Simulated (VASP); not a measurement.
These are PBE GGA, VASP's PBE PAW potentials (set 64) (plane waves; VASP 6.6.1) values and carry that method's errors.

VASP ran on this input.

**POSCAR**
```
MnAs
1
    1.8256037492    -3.1620379738     0.0000000000
    1.8256037492     3.1620379738     0.0000000000
    0.0000000000     0.0000000000     5.5007743427
Mn As
2 2
Direct
  0.0000000000   0.0000000000   0.5000000000
  0.0000000000   0.0000000000   0.0000000000
  0.3333330000   0.6666670000   0.2500000000
  0.6666670000   0.3333330000   0.7500000000
```

INCAR:
```
EDIFF  =  1E-7
SIGMA  =  0.05
LREAL  =  .FALSE.   # projection in real space or not
ISPIN  =  2   # spin-polarised
PREC  =  Accurate
SYSTEM  =  MnAs
LCHARG  =  .FALSE.
NELM  =  100   # most electronic steps
ISMEAR  =  0   # Gaussian
ALGO  =  Normal   # blocked Davidson
LWAVE  =  .FALSE.
LORBIT  =  11
ENCUT  =  520   # plane-wave cut-off (eV)
MAGMOM  =  2*2.9 2*-0.1
GGA  =  PE
LASPH  =  .TRUE.   # aspherical one-centre terms
ICHARG  =  11   # fixed density
LMAXMIX  =  4   # l cut-off of mixed one-centre charges
```

**KPOINTS**
```
k-points along high-symmetry lines
10
Line-mode
Reciprocal
  0.000000   0.000000   0.000000 ! GAMMA
  0.000000   0.500000   0.000000 ! M

  0.000000   0.500000   0.000000 ! M
 -0.333333   0.666667   0.000000 ! K

 -0.333333   0.666667   0.000000 ! K
  0.000000   0.000000   0.000000 ! GAMMA

  0.000000   0.000000   0.000000 ! GAMMA
  0.000000   0.000000   0.500000 ! A

  0.000000   0.000000   0.500000 ! A
  0.000000   0.500000   0.500000 ! L

  0.000000   0.500000   0.500000 ! L
 -0.333333   0.666667   0.500000 ! H

 -0.333333   0.666667   0.500000 ! H
  0.000000   0.000000   0.500000 ! A

  0.000000   0.500000   0.500000 ! L
  0.000000   0.500000   0.000000 ! M

 -0.333333   0.666667   0.500000 ! H
 -0.333333   0.666667   0.000000 ! K
```

POTCAR, in this order: Mn_pv As (PBE.64 set). Program: vasp_std. Read from the step before: CHGCAR.

The resulting files:

### OSZICAR
```
       N       E                     dE             d eps       ncg     rms          rms(c)
DAV:   1     0.333820908810E+03    0.33382E+03   -0.20305E+04  9440   0.157E+03
DAV:   2    -0.101045908263E+02   -0.34393E+03   -0.33280E+03  9179   0.432E+02
DAV:   3    -0.275291820087E+02   -0.17425E+02   -0.16818E+02 10782   0.105E+02
DAV:   4    -0.278819930676E+02   -0.35281E+00   -0.35126E+00  9528   0.139E+01
DAV:   5    -0.278868827072E+02   -0.48896E-02   -0.48891E-02 10105   0.187E+00
DAV:   6    -0.278870366493E+02   -0.15394E-03   -0.15394E-03  9586   0.321E-01
DAV:   7    -0.278870435236E+02   -0.68743E-05   -0.68747E-05 10294   0.653E-02
DAV:   8    -0.278870438736E+02   -0.35001E-06   -0.34955E-06  9272   0.142E-02
DAV:   9    -0.278870438924E+02   -0.18728E-07   -0.19091E-07  6956   0.324E-03
   1 F= -.27887044E+02 E0= -.27885761E+02  d E =-.256641E-02  mag=     5.6039
```

OUTCAR:
```



 magnetization (x)

# of ion       s       p       d       tot
------------------------------------------
    1        0.036   0.023   2.846   2.905
    2        0.036   0.023   2.846   2.905
    3        0.009  -0.120   0.007  -0.105
    4        0.009  -0.120   0.007  -0.105
--------------------------------------------------
tot          0.090  -0.195   5.705   5.600
```
(Selected blocks of OUTCAR.)

File OUTCAR:
```
 val. band max:        7.5164197889   @ k =   0.0000   0.3889   0.0000

 cond. band min:       7.5231759788   @ k =  -0.2963   0.6481   0.0000



 spin component 1

 k-point     1 :       0.0000    0.0000    0.0000
  band No.  band energies     occupation
      1     -42.2430      1.00000
      2     -42.2430      1.00000
      3     -42.2289      1.00000
      4     -42.2289      1.00000
      5     -42.0485      1.00000
      6     -41.9075      1.00000
      7      -6.0955      1.00000
      8      -3.2047      1.00000
      9       0.7641      1.00000
     10       3.1751      1.00000
     11       3.1751      1.00000
     12       4.0321      1.00000
     13       4.6037      1.00000
     14       4.6037      1.00000
     15       4.8893      1.00000
     16       4.8893      1.00000
     17       5.9302      1.00000
     18       5.9302      1.00000
     19       7.4577      0.96752
     20       8.1147      0.00000
     21       8.1148      0.00000
     22       9.3014      0.00000
     23      10.7150      0.00000
     24      10.7151      0.00000
     25      11.3962      0.00000

 k-point     2 :       0.0000    0.0556    0.0000
  band No.  band energies     occupation
      1     -42.2433      1.00000
      2     -42.2431      1.00000
      3     -42.2291      1.00000
      4     -42.2290      1.00000
      5     -42.0484      1.00000
      6     -41.9074      1.00000
      7      -6.0555      1.00000
      8      -3.1992      1.00000
      9       0.8117      1.00000
     10       3.1660      1.00000
     11       3.1870      1.00000
     12       4.0235      1.00000
     13       4.5658      1.00000
     14       4.5831      1.00000
     15       4.8483      1.00000
     16       4.9051      1.00000
     17       5.9110      1.00000
     18       5.9287      1.00000
     19       7.4480      0.98294
     20       7.8627      0.00000
     21       8.0513      0.00000
     22       9.3616      0.00000
...
```

The density is held fixed in this step, so its total energy and stress have no physical meaning.

The compound is MnAs in the NiAs type structure. It was relaxed first, which changed the volume by -7 %.
